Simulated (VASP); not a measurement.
A cell of TiC (rock salt) near equilibrium:

```
CELL_PARAMETERS angstrom
      0.00000     2.16711     2.16711
      2.16711     0.00000     2.16711
      2.16711     2.16711     0.00000
ATOMIC_POSITIONS crystal
  Ti 0.00000 0.00000 0.00000
  C  0.50000 0.50000 0.50000
```

Calculation: PBE GGA, VASP's PBE PAW potentials (set 64) (plane waves; VASP).

```csv
run,ΔE (meV/atom),σxx,σyy,σzz,"largest shear component, with its sign (GPa)",largest force (eV/Å)
as it is,0.0,-0.12,-0.12,-0.12,0.00,0.000
after one change,50.6,6.87,0.39,0.39,0.00,1.364
```
Stress is in GPa, positive when the cell is compressed.

Problem. What was changed between the two runs?
A. isotropic strain of +1.5 %
B. atom 2 (C) moved by 0.200 Å along x
C. isotropic strain of +0.5 %
D. atom 1 (Ti) moved by 0.150 Å along x

Solution. D, atom 1 (Ti) moved by 0.150 Å along x

The compound is TiC in the rock salt structure.
